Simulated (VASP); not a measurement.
Calculation: r2SCAN+rVV10, VASP's PBE PAW potentials (set 64) (plane waves; VASP).

VASP ran on this input.

### POSCAR
```
HfO2
1
    0.0000000000     2.5104630631     2.5104630631
    2.5104630631     0.0000000000     2.5104630631
    2.5104630631     2.5104630631     0.0000000000
Hf O
1 2
Direct
  0.0000000000   0.0000000000   0.0000000000
  0.2500000000   0.2500000000   0.2500000000
  0.7500000000   0.7500000000   0.7500000000
```

### KPOINTS
```
Automatic mesh
0
Gamma
7 7 7
0 0 0
```

INCAR:
```
LASPH=T   ! aspherical one-centre terms
METAGGA=R2SCAN
IBRION=2   ! conjugate gradients
LWAVE=F
LMAXMIX=6
ISMEAR=0
CPARAM=0.0093
LUSE_VDW=T
SIGMA=0.05
EDIFFG=-0.02   ! ionic stop
LREAL=F   ! projection in real space or not
ISIF=3
ALGO=Normal
BPARAM=11.95
ENCUT=520
EDIFF=1E-6   ! SCF stop (eV)
LMIXTAU=T
SYSTEM=HfO2
NELM=100
NSW=60   ! most ionic steps
LCHARG=F
PREC=Accurate
```

POTCAR, in this order: Hf_pv O (PBE.64 set). Program: vasp_std.

The run wrote:

### OSZICAR
```
       N       E                     dE             d eps       ncg     rms          rms(c)
DAV:   1     0.664693761214E+02    0.66469E+02   -0.13399E+04   600   0.150E+03
DAV:   2    -0.760954812095E+02   -0.14256E+03   -0.14021E+03   768   0.341E+02
DAV:   3    -0.800453278760E+02   -0.39498E+01   -0.39471E+01   782   0.556E+01
DAV:   4    -0.800658061268E+02   -0.20478E-01   -0.20477E-01   768   0.436E+00
DAV:   5    -0.800659819670E+02   -0.17584E-03   -0.17584E-03   796   0.365E-01    0.552E+01
DAV:   6    -0.676000751885E+02    0.12466E+02   -0.16092E+01   677   0.322E+01    0.422E+01
DAV:   7    -0.691821371757E+02   -0.15821E+01   -0.26917E+00   691   0.146E+01    0.247E+01
DAV:   8    -0.659242874471E+02    0.32578E+01   -0.17990E+00   600   0.155E+01    0.347E+00
DAV:   9    -0.678944703360E+02   -0.19702E+01   -0.75406E-01   600   0.103E+01    0.559E+00
DAV:  10    -0.681718338310E+02   -0.27736E+00   -0.80467E-01   677   0.792E+00    0.266E+00
DAV:  11    -0.680689349565E+02    0.10290E+00   -0.46774E-02   684   0.197E+00    0.118E+00
DAV:  12    -0.680673194307E+02    0.16155E-02   -0.78542E-03   740   0.871E-01    0.739E-01
DAV:  13    -0.680731128845E+02   -0.57935E-02   -0.67546E-03   656   0.700E-01    0.377E-01
DAV:  14    -0.680724806460E+02    0.63224E-03   -0.73828E-04   670   0.251E-01    0.335E-01
DAV:  15    -0.680732656927E+02   -0.78505E-03   -0.14059E-03   719   0.289E-01    0.493E-02
DAV:  16    -0.680732820904E+02   -0.16398E-04   -0.55347E-05   684   0.735E-02    0.177E-02
DAV:  17    -0.680732896851E+02   -0.75947E-05   -0.12142E-05   663   0.346E-02    0.105E-02
DAV:  18    -0.680732923793E+02   -0.26942E-05   -0.85458E-07   503   0.129E-02    0.329E-03
DAV:  19    -0.680732920985E+02    0.28081E-06   -0.26911E-07   384   0.523E-03
   1 F= -.68073292E+02 E0= -.68073292E+02  d E =-.680733E+02
       N       E                     dE             d eps       ncg     rms          rms(c)
DAV:   1    -0.680772342057E+02   -0.39418E-02   -0.11166E-01   663   0.332E+00    0.113E+00
DAV:   2    -0.680735193228E+02    0.37149E-02   -0.16379E-02   649   0.101E+00    0.320E-01
DAV:   3    -0.680731462626E+02    0.37306E-03   -0.72657E-04   719   0.253E-01    0.225E-01
DAV:   4    -0.680730414908E+02    0.10477E-03   -0.33448E-04   754   0.176E-01    0.134E-01
DAV:   5    -0.680726678818E+02    0.37361E-03   -0.20560E-04   614   0.195E-01    0.588E-02
DAV:   6    -0.680730503971E+02   -0.38252E-03   -0.77360E-05   628   0.120E-01    0.337E-02
DAV:   7    -0.680730604553E+02   -0.10058E-04   -0.77594E-06   670   0.366E-02    0.813E-03
DAV:   8    -0.680730566226E+02    0.38328E-05   -0.77355E-07   468   0.108E-02    0.103E-02
DAV:   9    -0.680730610531E+02   -0.44305E-05   -0.65953E-07   482   0.951E-03    0.515E-03
DAV:  10    -0.680730620278E+02   -0.97472E-06   -0.27835E-07   349   0.587E-03
   2 F= -.68073062E+02 E0= -.68073062E+02  d E =0.230071E-03
       N       E                     dE             d eps       ncg     rms          rms(c)
DAV:   1    -0.680749715577E+02   -0.19105E-02   -0.38253E-02   670   0.195E+00    0.654E-01
DAV:   2    -0.680736543420E+02    0.13172E-02   -0.55961E-03   635   0.590E-01    0.185E-01
DAV:   3    -0.680735241093E+02    0.13023E-03   -0.23931E-04   705   0.148E-01    0.130E-01
DAV:   4    -0.680734671136E+02    0.56996E-04   -0.11447E-04   747   0.103E-01    0.781E-02
DAV:   5    -0.680733708092E+02    0.96304E-04   -0.70557E-05   614   0.113E-01    0.346E-02
DAV:   6    -0.680734740586E+02   -0.10325E-03   -0.26148E-05   614   0.675E-02    0.198E-02
DAV:   7    -0.680734762492E+02   -0.21906E-05   -0.26403E-06   527   0.221E-02    0.482E-03
DAV:   8    -0.680734763047E+02   -0.55531E-07   -0.21808E-07   328   0.487E-03
   3 F= -.68073476E+02 E0= -.68073476E+02  d E =-.184206E-03
```

**OUTCAR**
```
------------------------ aborting loop because EDIFF is reached ----------------------------------------
  FORCE on cell =-STRESS in cart. coord.  units (eV):
  Direction    XX          YY          ZZ          XY          YZ          ZX
  --------------------------------------------------------------------------------------
  Total       -0.0143818     -0.0143818     -0.0143818     -0.0000000     -0.0000000      0.0000000
  in kB       -0.7262283     -0.7262283     -0.7262283     -0.0000000     -0.0000000      0.0000000
  external PRESSURE =      -0.7262283 kB  Pullay stress =       0.0000000 kB
  volume of cell :       31.73
      direct lattice vectors                 reciprocal lattice vectors
     0.000000000  2.512697396  2.512697396    -0.198989341  0.198989341  0.198989341
     2.512697396 -0.000000000  2.512697396     0.198989341 -0.198989341  0.198989341
     2.512697396  2.512697396  0.000000000     0.198989341  0.198989341 -0.198989341
 POSITION                                       TOTAL-FORCE (eV/Angst)
 -----------------------------------------------------------------------------------
      0.00000      0.00000      0.00000         0.000000     -0.000000      0.000000
      1.25635      1.25635      1.25635        -0.000000     -0.000000     -0.000000
      3.76905      3.76905      3.76905         0.000000      0.000000      0.000000
 -----------------------------------------------------------------------------------
    total drift:                                0.000000      0.000000      0.000000
  FREE ENERGIE OF THE ION-ELECTRON SYSTEM (eV)
  ---------------------------------------------------
  free  energy   TOTEN  =       -68.0734763047 eV

  energy  without entropy=      -68.0734763047  energy(sigma->0) =      -68.07347630

 reached required accuracy - stopping structural energy minimisation
```
(Selected blocks of OUTCAR.)

File CONTCAR:
```
HfO2
   1.00000000000000
     0.0000000000000000    2.5126973960623347    2.5126973960623347
     2.5126973960623347   -0.0000000000000000    2.5126973960623347
     2.5126973960623347    2.5126973960623347    0.0000000000000000
  Hf              O
     1     2
Direct
     0.0000000000000000    0.0000000000000000    0.0000000000000000
     0.2500000000000000    0.2500000000000000    0.2500000000000000
     0.7500000000000000    0.7500000000000000    0.7500000000000000
```

**OUTCAR**
```
 val. band max:        4.0299558624   @ k =  -0.4286   0.4286   0.0000

 cond. band min:       8.5671485461   @ k =   0.4286   0.4286   0.0000


 Fermi energy:         4.2604382625

 k-point     1 :       0.0000    0.0000    0.0000
  band No.  band energies     occupation
      1     -26.3760      2.00000
      2     -26.3760      2.00000
      3     -26.3760      2.00000
      4     -15.7759      2.00000
      5     -12.6324      2.00000
      6      -1.4892      2.00000
      7      -1.4892      2.00000
      8      -1.4892      2.00000
      9       3.4745      2.00000
     10       3.4745      2.00000
     11       3.4745      2.00000
     12       8.5886      0.00000
     13       8.5886      0.00000
     14      10.7138      0.00000
     15      15.4848      0.00000

 k-point     2 :       0.1429    0.0000    0.0000
  band No.  band energies     occupation
      1     -26.4779      2.00000
      2     -26.3866      2.00000
      3     -26.3865      2.00000
      4     -15.4891      2.00000
      5     -12.8579      2.00000
      6      -1.2852      2.00000
      7      -1.2852      2.00000
      8      -0.9283      2.00000
      9       2.8999      2.00000
     10       3.1153      2.00000
     11       3.1153      2.00000
     12       8.9523      0.00000
     13       8.9523      0.00000
     14      11.4501      0.00000
     15      14.5646      0.00000

 k-point     3 :       0.2857    0.0000    0.0000
  band No.  band energies     occupation
      1     -26.6942      2.00000
      2     -26.4101      2.00000
      3     -26.4101      2.00000
      4     -14.8803      2.00000
      5     -13.2456      2.00000
      6      -0.8134      2.00000
      7      -0.8134      2.00000
      8       0.2688      2.00000
      9       1.8492      2.00000
     10       2.5226      2.00000
     11       2.5226      2.00000
     12       9.3856      0.00000
     13       9.3856      0.00000
     14      11.7303      0.00000
     15      14.4190      0.00000
...
```

Unless said otherwise, spin-orbit coupling is left out, though it shifts the bands of the heavy elements here.

The compound is HfO2 in the fluorite structure, the high-temperature cubic form, which is unstable at 0 K; the monoclinic form is the stable one. This run relaxes it. Symmetry was kept, so distortions that lower it aren't found. The start is the result of an earlier pass. The band edges printed are the extremes on the 7×7×7 mesh, which misses the zone-boundary point X close to both of them, so the gap between them is an upper bound for this level.
